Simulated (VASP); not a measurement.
# LuGaN2 (alpha-NaFeO2 type (invented)) (R-3m) in VASP: single point with PBE

Aim: the single point of LuGaN2 (alpha-NaFeO2 type (invented)) with PBE.

All numbers are computed with VASP 6.6.1; they aren't measurements. Logs are shortened: lines on timing, memory, paths and dates and some standing lists are left out, and cuts for length are marked.

## Step 1: The cell of the first run

It takes space group R-3m (No. 166, trigonal). Conventional cell: a = 3.251 Å, b = 3.251 Å, c = 15.304 Å, α = 90.00°, β = 90.00°, γ = 120.00°. Ga (site symmetry -3m) has 6 N at 2.22 Å within 2.9 Å. Within 3.3 Å of Lu (site symmetry -3m) lie 6 N at 2.32 Å and 6 Ga at 3.17 Å and 6 Lu at 3.25 Å. Within 2.9 Å of N (site symmetry 3m) lie 3 Ga at 2.22 Å and 3 Lu at 2.32 Å.

## Step 2: Single point, PBE

Contents of INCAR:

```
SYSTEM = LuGaN2
ALGO = Normal
EDIFF = 1E-6
ENCUT = 520
GGA = PE
ISIF = 2
ISMEAR = 0
LASPH = .TRUE.
LCHARG = .FALSE.
LREAL = .FALSE.
LWAVE = .FALSE.
NBANDS = 32
NELM = 80
PREC = Accurate
SIGMA = 0.01
```

Contents of KPOINTS:

```
k-points
0
G
  12 12 12
  0 0 0
```

Contents of POSCAR:

```
LuGaN2
1.0
    1.6254259485      0.9384401089      5.1013487657
   -1.6254259485      0.9384401089      5.1013487657
    0.0000000000     -1.8768802178      5.1013487657
Ga Lu N
1 1 2
Direct
    1.0000000000      0.0000000000      0.0000000000
    0.5000000000      0.5000000000      0.5000000000
    0.2558685891      0.2558685891      0.2558685891
    0.7441314109      0.7441314109      0.7441314109
```

Potentials or basis: VASP PAW PBE potentials, release 64 (Ga_d, Lu, N).

Launch:

```bash
$ cat potpaw_PBE.64/Ga_d/POTCAR potpaw_PBE.64/Lu/POTCAR potpaw_PBE.64/N/POTCAR > POTCAR
$ mpirun -np 1 vasp_std > vasp.out
```

OUTCAR:

```text
SYSTEM = LuGaN2
   EDIFF = 1E-6
   ENCUT = 520
   GGA = PE
   ISIF = 2
   ISMEAR = 0
   LASPH = .TRUE.
   LREAL = .FALSE.
   NELM = 80
   PREC = Accurate

 ion  position               nearest neighbor table
   1  0.000  0.000  0.000-   4 2.22   3 2.22   4 2.22   4 2.22   3 2.22   3 2.22   2 3.17   2 3.17
                             2 3.17   2 3.17   2 3.17   2 3.17
   2  0.500  0.500  0.500-   3 2.32   4 2.32   3 2.32   3 2.32   4 2.32   4 2.32   1 3.17   1 3.17
                             1 3.17   1 3.17   1 3.17   1 3.17
   3  0.256  0.256  0.256-   1 2.22   1 2.22   1 2.22   2 2.32   2 2.32   2 2.32
   4  0.744  0.744  0.744-   1 2.22   1 2.22   1 2.22   2 2.32   2 2.32   2 2.32

  LATTYP: Found a trigonal (rhomboedric) cell.
 ALAT       =     5.4356635824
 COS(alpha) =     0.8211622354

  Lattice vectors:

 A1 = (   1.6254259485,   0.9384401089,   5.1013487657)
 A2 = (  -1.6254259485,   0.9384401089,   5.1013487657)
 A3 = (   0.0000000000,  -1.8768802178,   5.1013487657)

Analysis of symmetry for initial positions (statically):
=====================================================================
 Subroutine PRICEL returns:
 Original cell was already a primitive cell.

 Routine SETGRP: Setting up the symmetry group for a
 trigonal (rhombohedral) supercell.

 Subroutine GETGRP returns: Found 12 space group operations
 (whereof 12 operations were pure point group operations)
 out of a pool of 12 trial point group operations.

The static configuration has the point symmetry D_3d.

Analysis of symmetry for dynamics (positions and initial velocities):
=====================================================================
 Subroutine PRICEL returns:
 Original cell was already a primitive cell.

 Routine SETGRP: Setting up the symmetry group for a
 trigonal (rhombohedral) supercell.

 Subroutine GETGRP returns: Found 12 space group operations
 (whereof 12 operations were pure point group operations)
 out of a pool of 12 trial point group operations.

The dynamic configuration has the point symmetry D_3d.

 Subroutine INISYM returns: Found 12 space group operations
 (whereof 12 operations are pure point group operations),
 and found     1 'primitive' translations

----------------------------------------------------------------------------------------

                                     Primitive cell

  volume of cell :      46.6885

  direct lattice vectors                    reciprocal lattice vectors
[... 87 lines left out ...]
   LSORBIT =      F    spin-orbit coupling
   LASPH  =      T    aspherical Exc in radial PAW
   ENCUT  =  520.0 eV  38.22 Ry    6.18 a.u.  10.11 10.11 10.11*2*pi/ulx,y,z
   NELM   =     80;   NELMIN=  2; NELMDL= -5     # of ELM steps
   EDIFF  = 0.1E-05   stopping-criterion for ELM
   LREAL  =      F    real-space projection
   EDIFFG = 0.1E-04   stopping-criterion for IOM
   NSW    =      0    number of steps for IOM
   IBRION =     -1    ionic relax: 0-MD 1-quasi-New 2-CG
   NFREE  =      0    steps in history (QN), initial steepest desc. (CG)
   ISIF   =      2    stress and relaxation
   ISYM   =      2    0-nonsym 1-usesym 2-fastsym
   POTIM  = 0.5000    time-step for ionic-motion
   TEBEG  =    0.0;   TEEND  =   0.0 temperature during run
   PSTRESS=    0.0 pullay stress
   NELECT =      48.0000    total number of electrons
   NUPDOWN=      -1.0000    fix difference up-down
   EMIN   =  10.00;   EMAX   =-10.00  energy-range for DOS
   EFERMI =   0.00;   METHOD = LEGACY
   ISMEAR =     0;   SIGMA  =   0.01  broadening in eV -4-tet -1-fermi 0-gaus
   EFERMI_NEDOS =   21; number of points for ismear=-14 and -15
   IALGO  =     38    algorithm
   IMIX   =      4    mixing-type and parameters
     AMIX     =   0.40;   BMIX     =  1.00
     AMIX_MAG =   1.60;   BMIX_MAG =  1.00
  volume/ion in A,a.u.               =      11.67        78.77
  Fermi-wavevector in a.u.,A,eV,Ry     =   1.652286  3.122368 37.144575  2.730049
  Thomas-Fermi vector in A             =   2.740921
   LORBIT       =      0    0 simple, 1 ext, 2 COOP (PROOUT), +10 PAW based schemes
   GGA     = PE    functional components
   LHFCALC =     F    Hartree Fock is set to
   AEXX    =    0.0000 exact exchange contribution
   IVDW    =     0    specifies the selected vdW correction
   LEPSILON=     F    determine dielectric tensor
   LRPA    =     F    only Hartree local field effects (RPA)
 non-spin polarized calculation
 Gauss-broadening in eV      SIGMA  =   0.01
  energy-cutoff  :      520.00
  volume of cell :       46.69
 maximum number of plane-waves:      1278
   NGX = 21   NGY = 21   NGZ = 21

 number of electron      48.0000012 magnetization

 Free energy of the ion-electron system (eV)
  ---------------------------------------------------
  ext. energy  EPLUGINS =         0.00000000
  ---------------------------------------------------
  free energy    TOTEN  =       -27.26592718 eV

  energy without entropy =      -27.26592718  energy(sigma->0) =      -27.26592718

 E-fermi :   5.3450     XC(G=0): -12.6333

 val. band max:        5.2922302611   @ k =   0.0000   0.0000   0.0000
 cond. band min:       6.8383693548   @ k =   0.0000   0.0000   0.0000
 fundamental gap:      1.5461390937
 Fermi energy:         5.3449726525

 k-point     1 :       0.0000    0.0000    0.0000
  band No.  band energies     occupation
      1     -49.4095      2.00000
      2     -20.4153      2.00000
      3     -19.8562      2.00000
      4     -19.8562      2.00000
      5     -10.1681      2.00000
      6      -9.0134      2.00000
[... 829 lines left out ...]
     31      15.0601      0.00000
     32      15.3916      0.00000

 [... further k-points ...]
[... 5 lines left out ...]
  --------------------------------------------------------------------------------------
  -------------------------------------------------------------------------------------
  Total        0.2464245      0.2464244      0.2216702      0.0000000      0.0000000     -0.0000000
  in kB        8.4563775      8.4563775      7.6069024      0.0000000      0.0000000     -0.0000000
  external PRESSURE =       8.1732191 kB  Pullay stress =       0.0000000 kB

 VOLUME and BASIS-vectors are now :
 -----------------------------------------------------------------------------
  energy-cutoff  :      520.00
  volume of cell :       46.69
      direct lattice vectors                 reciprocal lattice vectors
     1.625425948  0.938440109  5.101348766     0.307611676  0.177599684  0.065342196
    -1.625425948  0.938440109  5.101348766    -0.307611676  0.177599684  0.065342196
     0.000000000 -1.876880218  5.101348766     0.000000000 -0.355199368  0.065342196

 POSITION                                       TOTAL-FORCE (eV/Angst)
 -----------------------------------------------------------------------------------
      0.00000      0.00000      0.00000        -0.000000     -0.000000     -0.000000
      0.00000      0.00000      7.65202         0.000000     -0.000000      0.000000
      0.00000      0.00000      3.91582         0.000000      0.000000      0.038251
      0.00000      0.00000     11.38822         0.000000     -0.000000     -0.038251
 -----------------------------------------------------------------------------------
    total drift:                               -0.000000      0.000000      0.000000

  FREE ENERGIE OF THE ION-ELECTRON SYSTEM (eV)
  ---------------------------------------------------
  free  energy   TOTEN  =       -27.2659271834 eV

  energy  without entropy=      -27.2659271834  energy(sigma->0) =      -27.26592718
```

stdout:

```text
POSCAR found type information on POSCAR GaLuN
 POSCAR found :  3 types and       4 ions
 scaLAPACK will be used
 LDA part: xc-table for (Slater+PW92), standard interpolation
 POSCAR, INCAR and KPOINTS ok, starting setup
 FFT: planning ... GRIDC
 FFT: planning ... GRID_SOFT
 FFT: planning ... GRID
 WAVECAR not read
 entering main loop
```

Wall time 7 min (1 thread of Intel Xeon Platinum 8375C at 2.90GHz (Ice Lake), shared host); peak memory 0.47 GiB.

Results:

| Quantity | Value |
| --- | --- |
| Free energy | -27.2659 eV |
| Pressure | 0.8 GPa |
| Largest force | 0.038 eV/Å |
| Band gap on the k mesh | 1.55 eV |

Forces in eV/Å, atoms in the order of the input:
```
Ga   0.000  0.000  0.000
Lu   0.000  0.000  0.000
N    0.000  0.000  0.038
N    0.000  0.000 -0.038
```

Levels at points of the mesh, in eV from the valence-band top:
```tsv
k point	band 20	band 21	band 22	band 23	band 24	band 25	band 26	band 27	band 28	band 29
(0.00, 0.00, 0.00)	-2.15	-2.15	-0.52	-0.52	0.00	1.55	4.35	4.59	4.59	4.81
(0.50, 0.00, 0.00)	-3.31	-3.27	-3.26	-1.05	-0.55	2.67	4.18	6.80	7.75	7.93
(0.50, 0.50, 0.00)	-3.31	-2.02	-1.96	-1.72	-1.48	1.57	2.84	5.51	7.48	8.06
(0.50, 0.50, 0.50)	-2.77	-2.22	-2.22	-0.41	-0.41	3.02	3.84	4.62	4.62	5.30
```

Caveat: spin-orbit coupling is left out, which moves the levels of the heavy elements.
